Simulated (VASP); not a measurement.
# Gap, carriers and strain in H2Pt (P-3m1)

The runs below take H2Pt at its given cell and follow the band edges through several levels. The cell is generated by rule, not measured, and may not be a known phase.

Main program and level: VASP 6.6.1; PBE; plane waves and PAW (Pt, H), in the first sound run; inputs show where later runs differ.

The structure was built from a prototype and need not be the compound's stable phase.

## 1. The structure

The structure is trigonal, space group P-3m1 (No. 164). Conventional cell: a = 3.041 Å, b = 3.041 Å, c = 5.383 Å, α = 90.00°, β = 90.00°, γ = 120.00°. Nearest to Pt lie 6 H at 2.15 Å. H has 3 Pt at 2.15 Å nearest. Farther neighbours are not listed.

As a file:

```xyz
3
Lattice="3.0406 0.0000 0.0000 -1.5203 2.6332 0.0000 0.0000 0.0000 5.3826" Properties=species:S:1:pos:R:3 pbc="T T T"
Pt    0.0000    0.0000    0.0000
H     0.0000    1.7555    1.2413
H     1.5203    0.8777    4.1413
```

## 2. Relaxation of the atoms

The cell is kept as given; the atoms are relaxed first, so that no residual force shifts the band edges.

INCAR

```
SYSTEM = H2Pt
PREC = Accurate
ENCUT = 400
EDIFF = 1E-06
NELM = 100
ISMEAR = 0
SIGMA = 0.02
LREAL = .FALSE.
ALGO = Normal
GGA = PE
NBANDS = 12
LASPH = .TRUE.
LORBIT = 11
LWAVE = .FALSE.
LCHARG = .FALSE.
KPAR = 4
IBRION = 2
NSW = 40
ISIF = 2
EDIFFG = -0.005
```

POSCAR

```
H2Pt
1.0
    3.0405589800      0.0000000000      0.0000000000
   -1.5202794900      2.6332013180      0.0000000000
    0.0000000000      0.0000000000      5.3826100000
Pt H
1 2
Direct
    0.0000000000      0.0000000000      0.0000000000
    0.3333333330      0.6666666670      0.2306140000
    0.6666666670      0.3333333330      0.7693860000
```

KPOINTS

```
Automatic mesh
0
Gamma
10 10 6
0 0 0
```

The projector-augmented-wave data sets are Pt and H (PBE family, release 64).

On the command line:

```sh
$ mpirun -np 4 vasp_std
```

The log of the run:

```text
[banner, memory and clock lines left out]
running    4 mpi-ranks, on    1 nodes
 distrk:  each k-point on    1 cores,    4 groups
 distr:  one band on    1 cores,    1 groups

 POSCAR found type information on POSCAR PtH
 POSCAR found :  2 types and       3 ions
 LDA part: xc-table for (Slater+PW92), standard interpolation
 POSCAR, INCAR and KPOINTS ok, starting setup
 FFT: planning ... GRIDC
 FFT: planning ... GRID_SOFT
 FFT: planning ... GRID
 WAVECAR not read
 entering main loop
       N       E                     dE             d eps       ncg     rms          rms(c)
DAV:   2    -0.108298949030E+02   -0.40831E+02   -0.37578E+02  2024   0.140E+02
DAV:   3    -0.117852859886E+02   -0.95539E+00   -0.95034E+00  2076   0.204E+01
DAV:   4    -0.117921218222E+02   -0.68358E-02   -0.68351E-02  1952   0.193E+00
DAV:   5    -0.117922582136E+02   -0.13639E-03   -0.13639E-03  2120   0.290E-01    0.726E+00
DAV:   6    -0.113409071678E+02    0.45135E+00   -0.32130E+00  1816   0.111E+01    0.402E+00
DAV:   7    -0.113115357894E+02    0.29371E-01   -0.14137E-01  1776   0.238E+00    0.227E+00
DAV:   8    -0.113036873562E+02    0.78484E-02   -0.13962E-02  1900   0.887E-01    0.161E-01
DAV:   9    -0.113039070969E+02   -0.21974E-03   -0.10668E-03  1868   0.227E-01    0.668E-02
DAV:  10    -0.113041090426E+02   -0.20195E-03   -0.24013E-04  1848   0.990E-02    0.364E-02
DAV:  11    -0.113041697498E+02   -0.60707E-04   -0.44889E-05  1880   0.491E-02    0.106E-02
DAV:  12    -0.113041734476E+02   -0.36978E-05   -0.23528E-05  1912   0.282E-02    0.395E-03
DAV:  13    -0.113041730420E+02    0.40555E-06   -0.50846E-07  1564   0.551E-03
   1 F= -.11304173E+02 E0= -.11303846E+02  d E =-.113042E+02
 curvature:   0.00 expect dE= 0.000E+00 dE for cont linesearch  0.000E+00
 trial: gam= 0.00000 g(F)=  0.323E+00 g(S)=  0.000E+00 ort = 0.000E+00 (trialstep = 0.100E+01)
 search vector abs. value=  0.323E+00
 bond charge predicted
       N       E                     dE             d eps       ncg     rms          rms(c)
DAV:   1    -0.116065709615E+02   -0.30240E+00   -0.38624E+00  1740   0.128E+01    0.473E-01
DAV:   2    -0.116084563141E+02   -0.18854E-02   -0.16547E-02  1880   0.850E-01    0.285E-01
DAV:   3    -0.116087866860E+02   -0.33037E-03   -0.44210E-04  1992   0.150E-01    0.245E-02
DAV:   4    -0.116087928263E+02   -0.61403E-05   -0.47831E-05  1896   0.461E-02    0.777E-03
DAV:   5    -0.116087951928E+02   -0.23665E-05   -0.23248E-06  2008   0.118E-02    0.420E-03
DAV:   6    -0.116087964314E+02   -0.12386E-05   -0.17341E-06  1852   0.904E-03    0.101E-03
DAV:   7    -0.116087965195E+02   -0.88104E-07   -0.59245E-08  1032   0.174E-03
   2 F= -.11608797E+02 E0= -.11608569E+02  d E =-.304623E+00
[... from here on, the cycles between the ionic steps are left out ...]
   3 F= -.12223347E+02 E0= -.12223194E+02  d E =-.919174E+00
   4 F= -.11953820E+02 E0= -.11953625E+02  d E =-.649647E+00
   5 F= -.12318835E+02 E0= -.12318612E+02  d E =-.101466E+01
   6 F= -.12339653E+02 E0= -.12339623E+02  d E =-.103548E+01
   7 F= -.12339644E+02 E0= -.12339609E+02  d E =-.103547E+01
   8 F= -.12339645E+02 E0= -.12339611E+02  d E =-.117634E-05
   9 F= -.12339648E+02 E0= -.12339614E+02  d E =-.471935E-05
  10 F= -.12339648E+02 E0= -.12339614E+02  d E =-.438425E-07
  11 F= -.12339648E+02 E0= -.12339614E+02  d E =-.116280E-06
  12 F= -.12339649E+02 E0= -.12339614E+02  d E =-.260259E-06
  13 F= -.12339649E+02 E0= -.12339615E+02  d E =-.548244E-06
  14 F= -.12339649E+02 E0= -.12339615E+02  d E =-.112311E-05
  15 F= -.12339651E+02 E0= -.12339617E+02  d E =-.226809E-05
  16 F= -.12339653E+02 E0= -.12339619E+02  d E =-.454028E-05
  17 F= -.12339657E+02 E0= -.12339623E+02  d E =-.901941E-05
  18 F= -.12339666E+02 E0= -.12339632E+02  d E =-.176958E-04
  19 F= -.12339682E+02 E0= -.12339649E+02  d E =-.339385E-04
  20 F= -.12339710E+02 E0= -.12339677E+02  d E =-.619881E-04
  21 F= -.12339749E+02 E0= -.12339716E+02  d E =-.100327E-03
  22 F= -.12339756E+02 E0= -.12339724E+02  d E =-.107293E-03
 curvature:  -0.56 expect dE=-0.214E-05 dE for cont linesearch -0.214E-05
 ZBRENT: bracketing found
 ZBRENT: interpolating
 opt :   4.8527  next Energy=   -12.339765 (dE=-0.117E-03)
 bond charge predicted
       N       E                     dE             d eps       ncg     rms          rms(c)
DAV:   1    -0.123397641666E+02   -0.86080E-05   -0.11965E-03  1748   0.226E-01    0.124E-02
DAV:   2    -0.123397648342E+02   -0.66767E-06   -0.80151E-06  1988   0.202E-02
  23 F= -.12339765E+02 E0= -.12339733E+02  d E =-.116553E-03
 curvature:  -2.47 expect dE=-0.214E-07 dE for cont linesearch -0.214E-07
 trial: gam=-0.01337 g(F)=  0.864E-08 g(S)=  0.000E+00 ort = 0.637E-06 (trialstep = 0.971E+00)
 search vector abs. value=  0.102E-09
 reached required accuracy - stopping structural energy minimisation
```

Run time: 66 s. Hardware: 4 MPI ranks of Intel Xeon Platinum 8488C (Sapphire Rapids), shared host; peak memory 0.61 GiB; 4.3 min of CPU time.

The logs omit lines about the potential files and the build; timing stands in the text.

OUTCAR, selected parts (step 2):

```text
ion  position               nearest neighbor table
   1  0.000  0.000  0.000-   2 2.15   3 2.15   2 2.15   3 2.15   3 2.15   2 2.15
   2  0.333  0.667  0.231-   1 2.15   1 2.15   1 2.15
   3  0.667  0.333  0.769-   1 2.15   1 2.15   1 2.15

  LATTYP: Found a hexagonal cell.
 ALAT       =     3.0405589800
 C/A-ratio  =     1.7702698864

 Subroutine GETGRP returns: Found 12 space group operations
 (whereof 12 operations were pure point group operations)

The static configuration has the point symmetry D_3d.

 Found     72 irreducible k-points:

   k-points           NKPTS =     72   k-points in BZ     NKDIM =     72   number of bands    NBANDS=     12

   dimension x,y,z NGX =    20 NGY =   20 NGZ =   36
   dimension x,y,z NGXF=    40 NGYF=   40 NGZF=   72

   ENCUT  =  400.0 eV  29.40 Ry    5.42 a.u.   4.96  4.96  8.78*2*pi/ulx,y,z

   NELECT =      12.0000    total number of electrons

 k-points in reciprocal lattice and weights: Automatic mesh
   0.00000000  0.00000000  0.00000000       0.002
   0.10000000  0.00000000  0.00000000       0.010
   0.20000000  0.00000000  0.00000000       0.010
   0.30000000 -0.00000000  0.00000000       0.010
   0.40000000 -0.00000000  0.00000000       0.010
   0.50000000  0.00000000  0.00000000       0.005
   0.10000000  0.10000000  0.00000000       0.010
   0.20000000  0.10000000  0.00000000       0.020
   0.30000000  0.10000000  0.00000000       0.020
[...]
0.40000000  0.20000000  0.50000000       0.010
   0.30000000  0.30000000  0.50000000       0.010

 average (electrostatic) potential at core
       1 -72.1972       2 -35.8196       3 -35.8196

 E-fermi :   1.8053

 k-point     1 :       0.0000    0.0000    0.0000
  band No.  band energies     occupation
    ...
      3      -1.9587      2.00000
      4      -1.3021      2.00000
      5      -1.2450      2.00000
      6       0.0890      2.00000
      7       0.0890      2.00000
      8       7.1720      0.00000
      9       9.0696      0.00000
     10      14.6873      0.00000
     11      18.0172      0.00000
     12      18.9490      0.00000

 k-point     2 :       0.1000    0.0000    0.0000
  band No.  band energies     occupation
    ...
      3      -1.7725      2.00000
      4      -1.1715      2.00000
      5      -1.1344      2.00000
      6       0.0458      2.00000
      7       0.8101      2.00000
      8       7.3157      0.00000
      9       9.3961      0.00000
     10      13.3815      0.00000
     11      17.7046      0.00000
     12      17.9105      0.00000

 k-point     3 :       0.2000    0.0000    0.0000
  band No.  band energies     occupation
    ...
      2      -3.8534      2.00000
      3      -1.4471      2.00000
      4      -1.2557      2.00000
      5      -0.9082      2.00000
      6      -0.0576      2.00000
      7       2.2654      0.00000
      8       7.7497      0.00000
      9       9.7707      0.00000
     10      11.3017      0.00000
     11      15.4081      0.00000
    ...

  Total       -3.0418240     -3.0418240     -0.1283757     -0.0000000      0.0000000      0.0000000
  in kB     -113.0874092   -113.0874092     -4.7726871     -0.0000000      0.0000000      0.0000000
  external PRESSURE =     -76.9825018 kB  Pullay stress =       0.0000000 kB

  energy-cutoff  :      400.00
  volume of cell :       43.10
      direct lattice vectors                 reciprocal lattice vectors
     3.040558980  0.000000000  0.000000000     0.328886894  0.189882937  0.000000000
    -1.520279490  2.633201318  0.000000000     0.000000000  0.379765874  0.000000000
     0.000000000  0.000000000  5.382610000     0.000000000  0.000000000  0.185783477

 POSITION                                       TOTAL-FORCE (eV/Angst)
 -----------------------------------------------------------------------------------
      0.00000      0.00000      0.00000        -0.000000      0.000000      0.000000
     -0.00000      1.75547      0.72371        -0.000000      0.000000     -0.000299
      1.52028      0.87773      4.65890         0.000000     -0.000000      0.000299
 -----------------------------------------------------------------------------------
    total drift:                               -0.000000     -0.000000      0.000000

  FREE ENERGIE OF THE ION-ELECTRON SYSTEM (eV)
  ---------------------------------------------------
  free  energy   TOTEN  =       -12.3397648342 eV

  energy  without entropy=      -12.3397010129  energy(sigma->0) =      -12.33973292

 reached required accuracy - stopping structural energy minimisation

 total charge
# of ion       s       p       d       tot
------------------------------------------
    1        0.523   0.469   8.217   9.209
    2        0.481   0.024   0.000   0.505
    3        0.481   0.024   0.000   0.505
--------------------------------------------------
tot          1.486   0.517   8.217  10.220

[... 3 further parts left out ...]
```

CONTCAR:

```
H2Pt
   1.00000000000000
     3.0405589800000001    0.0000000000000000    0.0000000000000000
    -1.5202794900000001    2.6332013179999998    0.0000000000000000
     0.0000000000000000    0.0000000000000000    5.3826099999999997
  Pt              H
     1     2
Direct
     0.0000000000000000    0.0000000000000000    0.0000000000000000
     0.3333333329999988    0.6666666670000012    0.1344528459961335
     0.6666666670000012    0.3333333329999988    0.8655471540038666
```

The run keeps the 12 symmetry operations of its start, so it cannot find a distortion of lower symmetry.

Step by step (22 of 23):

```
step  energy less that of the first step (eV)  largest force (eV/Å)
   1                                   0.0000                1.8306
   2                                  -0.3046                1.5987
   3                                  -0.9192                0.7074
   4                                  -0.6496                0.8829
   5                                  -1.0147                0.2760
   6                                  -1.0355                0.0216
   7                                  -1.0355                0.0226
   8                                  -1.0355                0.0224
   9                                  -1.0355                0.0221
  10                                  -1.0355                0.0221
  11                                  -1.0355                0.0221
  13                                  -1.0355                0.0220
  14                                  -1.0355                0.0220
  15                                  -1.0355                0.0218
  16                                  -1.0355                0.0216
  17                                  -1.0355                0.0212
  18                                  -1.0355                0.0203
  19                                  -1.0355                0.0185
  20                                  -1.0355                0.0149
  21                                  -1.0356                0.0077
  22                                  -1.0356                0.0063
  23                                  -1.0356                0.0003
```

The atoms that moved most (Å):

```
atom     dx     dy      dz  length
  H3  0.000  0.000   0.518   0.518
  H2  0.000  0.000  -0.518   0.518
```

The relaxed structure:

```cif
data_structure
_symmetry_space_group_name_H-M 'P 1'
_symmetry_Int_Tables_number 1
_cell_length_a 3.0406
_cell_length_b 3.0406
_cell_length_c 5.3826
_cell_angle_alpha 90.000
_cell_angle_beta 90.000
_cell_angle_gamma 120.000
_cell_volume 43.10
loop_
_atom_site_label
_atom_site_type_symbol
_atom_site_fract_x
_atom_site_fract_y
_atom_site_fract_z
_atom_site_occupancy
Pt1 Pt 0.00000 0.00000 0.00000 1
H2 H 0.33333 0.66667 0.13445 1
H3 H 0.66667 0.33333 0.86555 1
```

This step gave:

| Property | Result |
| --- | --- |
| SCF cycles | 86 |
| electrons | 12 |
| bands | 12 |
| irreducible k-points | 72 |
| symmetry operations | 12 |
| free energy (TOTEN) | -12.34 eV |
| Fermi energy | 1.805 eV |
| pressure | -7.698 GPa |
| metallic | yes |

The relaxation ends 345 meV an atom lower, with a largest force of 3.0e-4 eV/Å.

(Part 1 of 3 ends here.)

[Lines on the potential files, build, host, timing and source positions are cut from VASP's logs without a mark.]

[Logs are printed without paths, hosts, clocks, repeated set-up lines and the standing remarks that a program may print on its own settings, such as how far it seeks lower states.]

[Hosts, paths, dates, database ids (printed as entryN), source tags and the programs' standing remarks are cut or masked in the printed files.]

[In band tables of VASP the shares of atoms and orbitals are scaled to a sum of 1 inside the atoms' spheres.]

[Gaps and slopes under strain along one axis are those of the sampled path and mesh points; where strain splits equal valleys, another of them can be the edge.]
